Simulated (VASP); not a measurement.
Level of theory: LDA (Ceperley-Alder, Perdew-Zunger), VASP's LDA PAW potentials (set 64) (plane waves; VASP).

The input files of a VASP run:

KPOINTS:
```
Automatic mesh
0
G
17 17 9
```

### POSCAR
```
Pd
1.0
  2.6916458215   0.0000000000   0.0000000000
 -1.3458229107   2.3310337174   0.0000000000
  0.0000000000   0.0000000000   4.5229307645
Pd
2
direct
  0.6666670000   0.3333330000   0.7500000000
  0.3333330000   0.6666670000   0.2500000000
```

**INCAR**
```
LORBIT = 11   # lm-projected
ALGO = Normal
LASPH = T   # aspherical one-centre terms
LMAXMIX = 4
PREC = Accurate
ISIF = 2   # forces and stress, cell fixed
ISMEAR = -5   # tetrahedra, Bloechl
NELM = 100
LCHARG = T
LWAVE = F
SYSTEM = Pd
ENCUT = 400
NEDOS = 601   # DOS grid
EDIFF = 1E-7   # SCF stop (eV)
LREAL = F
```

POTCAR, in this order: Pd (LDA.64 set). Program: vasp_std.

Output of the run:

**OSZICAR**
```
       N       E                     dE             d eps       ncg     rms          rms(c)
DAV:   1     0.911355589201E+02    0.91136E+02   -0.91876E+03  4650   0.114E+03
DAV:   2    -0.122371732244E+02   -0.10337E+03   -0.99151E+02  4890   0.261E+02
DAV:   3    -0.135909512893E+02   -0.13538E+01   -0.13475E+01  5616   0.349E+01
DAV:   4    -0.135985631947E+02   -0.76119E-02   -0.76136E-02  5292   0.245E+00
DAV:   5    -0.135986773649E+02   -0.11417E-03   -0.11421E-03  5718   0.322E-01    0.130E+01
DAV:   6    -0.129577804797E+02    0.64090E+00   -0.17137E+00  4830   0.144E+01    0.614E+00
DAV:   7    -0.129223278636E+02    0.35453E-01   -0.18064E-02  5550   0.121E+00    0.284E+00
DAV:   8    -0.129130558388E+02    0.92720E-02   -0.28274E-03  4998   0.541E-01    0.134E-01
DAV:   9    -0.129131168403E+02   -0.61002E-04   -0.47051E-05  5616   0.704E-02    0.387E-02
DAV:  10    -0.129131408020E+02   -0.23962E-04   -0.52584E-06  5256   0.226E-02    0.751E-03
DAV:  11    -0.129131381131E+02    0.26889E-05   -0.23912E-07  4580   0.533E-03    0.662E-04
DAV:  12    -0.129131378825E+02    0.23053E-06   -0.16797E-08  2706   0.121E-03    0.386E-04
DAV:  13    -0.129131376585E+02    0.22401E-06   -0.26069E-09  2658   0.471E-04    0.255E-05
DAV:  14    -0.129131376387E+02    0.19779E-07   -0.49785E-10  2634   0.172E-04
   1 F= -.12913138E+02 E0= -.12913138E+02  d E =0.000000E+00
```

OUTCAR:
```
------------------------ aborting loop because EDIFF is reached ----------------------------------------
  FORCE on cell =-STRESS in cart. coord.  units (eV):
  Direction    XX          YY          ZZ          XY          YZ          ZX
  --------------------------------------------------------------------------------------
  Total        0.0210050      0.0210050     -0.0040642      0.0000000     -0.0000000      0.0000000
  in kB        1.1858939      1.1858940     -0.2294553      0.0000000     -0.0000000      0.0000000
  external PRESSURE =       0.7141108 kB  Pullay stress =       0.0000000 kB
  volume of cell :       28.38
      direct lattice vectors                 reciprocal lattice vectors
     2.691645821  0.000000000  0.000000000     0.371519905  0.214497112  0.000000000
    -1.345822911  2.331033717  0.000000000     0.000000000  0.428994224  0.000000000
     0.000000000  0.000000000  4.522930764     0.000000000  0.000000000  0.221095580
 POSITION                                       TOTAL-FORCE (eV/Angst)
 -----------------------------------------------------------------------------------
      1.34582      0.77701      3.39220        -0.000000      0.000000      0.000000
     -0.00000      1.55402      1.13073         0.000000     -0.000000      0.000000
 -----------------------------------------------------------------------------------
    total drift:                               -0.000098      0.000065     -0.000030
  FREE ENERGIE OF THE ION-ELECTRON SYSTEM (eV)
  ---------------------------------------------------
  free  energy   TOTEN  =       -12.9131376387 eV

  energy  without entropy=      -12.9131376387  energy(sigma->0) =      -12.91313764

 total charge

# of ion       s       p       d       tot
------------------------------------------
    1        0.509   0.525   8.493   9.528
    2        0.509   0.525   8.493   9.528
--------------------------------------------------
tot          1.019   1.050  16.987  19.055
```
(Selected blocks of OUTCAR.)

For a metal the tetrahedron method with Blöchl corrections gives inexact stress and forces.

The structure comes from a computed database's Pd entry (P6_3/mmc); how it stands against other phases isn't given here. It was relaxed first, which changed the volume by -9 %.
